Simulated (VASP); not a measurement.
# KRbHCl (P4/mmm) in VASP: a series of runs, part 2 of 2

VASP 6.6.1. The steps go on from the part before.

### Step 3. Relaxation of cell and atoms, PBEsol

This run uses another cell than the first one, of 29.22 Å³/atom.

The input, INCAR:

```
ALGO = Normal
EDIFF = 1E-7
EDIFFG = -0.003
ENCUT = 600
GGA = PS
IBRION = 2
ISIF = 3
ISMEAR = 0
LASPH = T
LCHARG = F
LREAL = F
LWAVE = F
NELM = 100
NSW = 100
PREC = Accurate
SIGMA = 0.02
```

The input, KPOINTS:

```
k-points
0
Gamma
  4 4 4
```

The input, POSCAR:

```
KRbHCl
1.0
    4.3560812700      0.0000000000      0.0000000000
    0.0000000000      4.3560812700      0.0000000000
    0.0000000000      0.0000000000      6.1604292100
K Rb Cl H
1 1 1 1
Direct
    0.0000000000      0.0000000000      0.0000000000
    0.5000000000      0.5000000000      0.5000000000
    0.5000000000      0.5000000000      0.0000000000
    0.0000000000      0.0000000000      0.5000000000
```

Potentials or basis: VASP PAW PBE potentials, release 64 (K_sv, Rb_sv, Cl, H).

Command:

```console
> cat potpaw_PBE.64/K_sv/POTCAR potpaw_PBE.64/Rb_sv/POTCAR potpaw_PBE.64/Cl/POTCAR potpaw_PBE.64/H/POTCAR > POTCAR
> mpirun -np 1 vasp_std > vasp.out
```

OUTCAR:

```text
EDIFF = 1E-7
   EDIFFG = -0.003
   ENCUT = 600
   GGA = PS
   IBRION = 2
   ISIF = 3
   ISMEAR = 0
   LASPH = T
   LREAL = F
   NELM = 100
   NSW = 100
   PREC = Accurate

 ion  position               nearest neighbor table
   1  0.000  0.000  0.000-   3 3.08   3 3.08   3 3.08   3 3.08   2 4.36   2 4.36   2 4.36   2 4.36
                             2 4.36   2 4.36   2 4.36   2 4.36
   2  0.500  0.500  0.500-   3 3.08   3 3.08   4 3.08   4 3.08   4 3.08   4 3.08   1 4.36   1 4.36
                             1 4.36   1 4.36   1 4.36   1 4.36   1 4.36   1 4.36
   3  0.500  0.500  0.000-   2 3.08   2 3.08   1 3.08   1 3.08   1 3.08   1 3.08
   4  0.000  0.000  0.500-   2 3.08   2 3.08   2 3.08   2 3.08

  LATTYP: Found a simple tetragonal cell.
 ALAT       =     4.3560812700
 C/A-ratio  =     1.4142135622

  Lattice vectors:

 A1 = (   4.3560812700,   0.0000000000,   0.0000000000)
 A2 = (   0.0000000000,   4.3560812700,   0.0000000000)
 A3 = (   0.0000000000,   0.0000000000,   6.1604292100)

Analysis of symmetry for initial positions (statically):
=====================================================================
 Subroutine PRICEL returns:
 Original cell was already a primitive cell.

 Routine SETGRP: Setting up the symmetry group for a
 simple tetragonal supercell.

 Subroutine GETGRP returns: Found 16 space group operations
 (whereof 16 operations were pure point group operations)
 out of a pool of 16 trial point group operations.

The static configuration has the point symmetry D_4h.

Analysis of symmetry for dynamics (positions and initial velocities):
=====================================================================
 Subroutine PRICEL returns:
 Original cell was already a primitive cell.

 Routine SETGRP: Setting up the symmetry group for a
 simple tetragonal supercell.

 Subroutine GETGRP returns: Found 16 space group operations
 (whereof 16 operations were pure point group operations)
 out of a pool of 16 trial point group operations.
[... 106 lines left out ...]
   POTIM  = 0.5000    time-step for ionic-motion
   TEBEG  =    0.0;   TEEND  =   0.0 temperature during run
   PSTRESS=    0.0 pullay stress
   NELECT =      26.0000    total number of electrons
   NUPDOWN=      -1.0000    fix difference up-down
   EMIN   =  10.00;   EMAX   =-10.00  energy-range for DOS
   EFERMI =   0.00;   METHOD = LEGACY
   ISMEAR =     0;   SIGMA  =   0.02  broadening in eV -4-tet -1-fermi 0-gaus
   EFERMI_NEDOS =   21; number of points for ismear=-14 and -15
   IALGO  =     38    algorithm
   IMIX   =      4    mixing-type and parameters
     AMIX     =   0.40;   BMIX     =  1.00
     AMIX_MAG =   1.60;   BMIX_MAG =  1.00
  volume/ion in A,a.u.               =      29.22       197.21
  Fermi-wavevector in a.u.,A,eV,Ry     =   0.991893  1.874407 13.386125  0.983852
  Thomas-Fermi vector in A             =   2.123667
   LORBIT       =      0    0 simple, 1 ext, 2 COOP (PROOUT), +10 PAW based schemes
   GGA     = PS    functional components
   LHFCALC =     F    Hartree Fock is set to
   AEXX    =    0.0000 exact exchange contribution
   IVDW    =     0    specifies the selected vdW correction
   LEPSILON=     F    determine dielectric tensor
   LRPA    =     F    only Hartree local field effects (RPA)
 conjugate gradient relaxation of ions
 non-spin polarized calculation
 Gauss-broadening in eV      SIGMA  =   0.02
  energy-cutoff  :      600.00
  volume of cell :      116.90
 maximum number of plane-waves:      3928
 NGX is ok and might be reduce to    36
   NGX = 17   NGY = 17   NGZ = 25

--------------------------------------- Ionic step        1  -------------------------------------------

 number of electron      26.0000001 magnetization

 Free energy of the ion-electron system (eV)
  ---------------------------------------------------
  ext. energy  EPLUGINS =         0.00000000
  ---------------------------------------------------
  free energy    TOTEN  =       -11.57460763 eV

  energy without entropy =      -11.57460763  energy(sigma->0) =      -11.57460763

------------------------ aborting loop because EDIFF is reached ----------------------------------------

  FORCE on cell =-STRESS in cart. coord.  units (eV):
  Direction    XX          YY          ZZ          XY          YZ          ZX
  --------------------------------------------------------------------------------------
  -------------------------------------------------------------------------------------
  Total       -0.0397720     -0.0397720      0.8513446      0.0000000      0.0000000     -0.0000000
  in kB       -0.5451115     -0.5451115     11.6684469      0.0000000      0.0000000     -0.0000000
  external PRESSURE =       3.5260747 kB  Pullay stress =       0.0000000 kB
[... 215 lines left out ...]
--------------------------------------- Ionic step        7  -------------------------------------------

 number of electron      26.0000004 magnetization

 Free energy of the ion-electron system (eV)
  ---------------------------------------------------
  ext. energy  EPLUGINS =         0.00000000
  ---------------------------------------------------
  free energy    TOTEN  =       -11.58625309 eV

  energy without entropy =      -11.58625309  energy(sigma->0) =      -11.58625309

 E-fermi :  -0.1432     XC(G=0):  -7.4055

 val. band max:       -0.3306049247   @ k =   0.5000   0.0000   0.5000
 cond. band min:       2.8374249638   @ k =   0.0000   0.0000   0.5000
 fundamental gap:      3.1680298885
 Fermi energy:        -0.1432128405

 k-point     1 :       0.0000    0.0000    0.0000
  band No.  band energies     occupation
      1     -29.8427      2.00000
      2     -26.3286      2.00000
      3     -14.9861      2.00000
      4     -13.4127      2.00000
      5     -13.4120      2.00000
      6     -13.4120      2.00000
[... 380 lines left out ...]
  FREE ENERGIE OF THE ION-ELECTRON SYSTEM (eV)
  ---------------------------------------------------
  free  energy   TOTEN  =       -11.5862530855 eV

  energy  without entropy=      -11.5862530855  energy(sigma->0) =      -11.58625309

 reached required accuracy - stopping structural energy minimisation
```

OSZICAR:

```text
N       E                     dE             d eps       ncg     rms          rms(c)
DAV:   1     0.185691776614E+03    0.18569E+03   -0.12692E+04   612   0.149E+03
DAV:   2     0.953050017789E+00   -0.18474E+03   -0.18029E+03   811   0.304E+02
DAV:   3    -0.121705515557E+02   -0.13124E+02   -0.13109E+02   965   0.766E+01
DAV:   4    -0.124108351472E+02   -0.24028E+00   -0.24016E+00   882   0.986E+00
[... 72 lines left out ...]
DAV:   4    -0.115862483949E+02   -0.12673E-05   -0.12439E-04   997   0.514E-02    0.271E-02
DAV:   5    -0.115862512903E+02   -0.28954E-05   -0.36272E-05  1119   0.341E-02    0.807E-03
DAV:   6    -0.115862521770E+02   -0.88669E-06   -0.13073E-06   752   0.905E-03    0.360E-03
DAV:   7    -0.115862530495E+02   -0.87253E-06   -0.23713E-07   633   0.415E-03    0.825E-04
DAV:   8    -0.115862530855E+02   -0.36024E-07   -0.18338E-08   321   0.109E-03
   7 F= -.11586253E+02 E0= -.11586253E+02  d E =-.403346E-03
```

It took 5.5 min on 1 thread of Intel Xeon 8259CL, shared host; peak memory 0.28 GiB.

Results:

- Free energy: -11.5863 eV
- Relaxed volume: 29.76 Å³/atom
- Relaxed cell: a = 4.334 Å, b = 4.334 Å, c = 6.337 Å, α = 90.00°, β = 90.00°, γ = 90.00°
- Space group after relaxing (to 0.1 Å): P4/mmm (No. 123)
- Energy gained by relaxing: 2.9 meV/atom
- Ionic steps: 7
- Pressure after relaxing: 0.0 GPa
- Band gap on the k mesh: 3.17 eV (least direct gap 3.48 eV)

The path:
```tsv
step	energy change (eV)	largest force (eV/Å)	pressure (GPa)	volume (Å³)
1	0.0000	0.0000	0.35	116.90
2	-0.0069	0.0000	0.17	117.98
3	-0.0109	0.0000	-0.18	120.45
4	-0.0112	0.0000	-0.11	119.91
5	-0.0112	0.0000	-0.10	119.85
6	-0.0115	0.0000	-0.05	119.45
7	-0.0116	0.0000	0.00	119.04
```

Final structure:
```
K Rb Cl H
1.0
     4.33427    0.00000    0.00000
     0.00000    4.33427    0.00000
     0.00000    0.00000    6.33672
K Rb Cl H
1 1 1 1
Direct
  0.00000 0.00000 0.00000
  0.50000 0.50000 0.50000
  0.50000 0.50000 0.00000
  0.00000 0.00000 0.50000
```

Levels at points of the mesh, in eV from the valence-band top:
| k point | band 11 | band 12 | band 13 | band 14 | band 15 | band 16 |
| --- | --- | --- | --- | --- | --- | --- |
| (0.00, 0.00, 0.00) | -2.66 | -2.66 | -1.17 | 4.05 | 4.12 | 5.56 |
| (0.50, 0.00, 0.00) | -2.92 | -2.72 | -0.10 | 3.38 | 4.07 | 6.28 |
| (0.50, 0.50, 0.00) | -3.04 | -2.61 | -0.47 | 4.12 | 4.12 | 6.03 |
| (0.00, 0.00, 0.50) | -2.69 | -2.69 | -0.84 | 3.17 | 4.51 | 5.42 |
| (0.50, 0.00, 0.50) | -3.23 | -2.95 | 0.00 | 3.68 | 4.23 | 5.65 |
| (0.50, 0.50, 0.50) | -3.07 | -3.07 | -0.31 | 4.52 | 4.52 | 5.44 |

Caveat: the PAW data sets were made with another functional, which shifts forces and pressure a little. A k mesh can miss the band edges.
